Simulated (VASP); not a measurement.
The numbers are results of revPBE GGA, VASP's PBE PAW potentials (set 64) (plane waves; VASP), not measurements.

The input files of a VASP run:

**INCAR**
```
ISIF=2
NEDOS=601   ! DOS grid
GGA=RE   ! revPBE
LMAXMIX=4   ! l cut-off of mixed one-centre charges
LREAL=.FALSE.   ! projection in real space or not
LORBIT=11   ! lm-projected
SYSTEM=ZrS2
LEFG=.TRUE.
LASPH=.TRUE.   ! aspherical one-centre terms
ALGO=Normal   ! blocked Davidson
ENCUT=520
LWAVE=.FALSE.
EDIFF=1E-7   ! SCF stop (eV)
NELM=100
PREC=Accurate
LCHARG=.TRUE.
ISMEAR=-5
```

KPOINTS:
```
Automatic mesh
0
Gamma
8 8 4
0 0 0
```

**POSCAR**
```
ZrS2
3.7107840
  0.4999999886  -0.8660253903   0.0000000000
  0.4999999886   0.8660253903   0.0000000000
  0.0000000000   0.0000000000   2.0884266103
Zr S
1 2
Direct
  0.0000000000   0.0000000000   0.0000000000
  0.3333330000   0.6666670000   0.1870523942
  0.6666670000   0.3333330000   0.8129476058
```

POTCAR, in this order: Zr_sv S (PBE.64 set). Program: vasp_std.

Output of the run:

**OSZICAR**
```
       N       E                     dE             d eps       ncg     rms          rms(c)
DAV:   1     0.184438085877E+03    0.18444E+03   -0.11508E+04  1120   0.133E+03
DAV:   2    -0.106702696074E+02   -0.19511E+03   -0.19300E+03  1464   0.303E+02
DAV:   3    -0.225404463403E+02   -0.11870E+02   -0.11851E+02  2040   0.722E+01
DAV:   4    -0.228456786448E+02   -0.30523E+00   -0.30517E+00  1600   0.102E+01
DAV:   5    -0.228561723325E+02   -0.10494E-01   -0.10493E-01  1840   0.149E+00    0.158E+01
DAV:   6    -0.206503752608E+02    0.22058E+01   -0.91218E+00  1328   0.168E+01    0.837E+00
DAV:   7    -0.206109555752E+02    0.39420E-01   -0.67453E-01  1744   0.496E+00    0.384E+00
DAV:   8    -0.206171625747E+02   -0.62070E-02   -0.96289E-02  1544   0.214E+00    0.648E-01
DAV:   9    -0.206182208667E+02   -0.10583E-02   -0.11882E-02  1640   0.765E-01    0.471E-01
DAV:  10    -0.206182550848E+02   -0.34218E-04   -0.17937E-03  1480   0.307E-01    0.180E-01
DAV:  11    -0.206181820647E+02    0.73020E-04   -0.39048E-04  1424   0.151E-01    0.511E-02
DAV:  12    -0.206181206754E+02    0.61389E-04   -0.19368E-04  1560   0.949E-02    0.458E-02
DAV:  13    -0.206181045157E+02    0.16160E-04   -0.22350E-05  1576   0.352E-02    0.308E-03
DAV:  14    -0.206181035516E+02    0.96419E-06   -0.16595E-06  1784   0.854E-03    0.230E-03
DAV:  15    -0.206181036863E+02   -0.13478E-06   -0.22681E-07  1296   0.358E-03    0.121E-03
DAV:  16    -0.206181036849E+02    0.14056E-08   -0.55406E-08  1152   0.179E-03
   1 F= -.20618104E+02 E0= -.20618104E+02  d E =0.000000E+00
```

### OUTCAR
```
------------------------ aborting loop because EDIFF is reached ----------------------------------------
  FORCE on cell =-STRESS in cart. coord.  units (eV):
  Direction    XX          YY          ZZ          XY          YZ          ZX
  --------------------------------------------------------------------------------------
  Total       -0.0407540     -0.0407540     -0.0196875      0.0000000      0.0000000     -0.0000000
  in kB       -0.7065347     -0.7065347     -0.3413138      0.0000000      0.0000000     -0.0000000
  external PRESSURE =      -0.5847944 kB  Pullay stress =       0.0000000 kB
  volume of cell :       92.42
      direct lattice vectors                 reciprocal lattice vectors
     1.855391958 -3.213633162  0.000000000     0.269484837 -0.155587142  0.000000000
     1.855391958  3.213633162  0.000000000     0.269484837  0.155587142  0.000000000
     0.000000000  0.000000000  7.749700051     0.000000000  0.000000000  0.129037252
 POSITION                                       TOTAL-FORCE (eV/Angst)
 -----------------------------------------------------------------------------------
      0.00000      0.00000      0.00000         0.000000      0.000000      0.000000
      1.85539      1.07121      1.44960        -0.000000     -0.000000     -0.012008
      1.85539     -1.07121      6.30010        -0.000000      0.000000      0.012008
 -----------------------------------------------------------------------------------
    total drift:                                0.000000     -0.000000      0.000000
  FREE ENERGIE OF THE ION-ELECTRON SYSTEM (eV)
  ---------------------------------------------------
  free  energy   TOTEN  =       -20.6181036849 eV

  energy  without entropy=      -20.6181036849  energy(sigma->0) =      -20.61810368

 total charge

# of ion       s       p       d       tot
------------------------------------------
    1        2.167   6.020   1.397   9.584
    2        1.345   2.417   0.000   3.762
    3        1.345   2.417   0.000   3.762
--------------------------------------------------
tot          4.857  10.855   1.397  17.108

 Electric field gradients after diagonalization (V/A^2)
 (convention: |V_zz| > |V_xx| > |V_yy|)
----------------------------------------------------------------------
 ion       V_xx      V_yy      V_zz     asymmetry (V_yy - V_xx)/ V_zz
----------------------------------------------------------------------
   1       2.510     2.510    -5.020       0.000
   2       1.921     1.921    -3.843       0.000
   3       1.921     1.921    -3.843       0.000
```
(Selected blocks of OUTCAR.)

Without a dispersion term in the relaxation, distances and binding between the weakly bound layers, chains or molecules are unreliable, and so is what depends on them.

The compound is ZrS2 in the 1T layered structure. It was relaxed first, which changed the volume by +37 %.
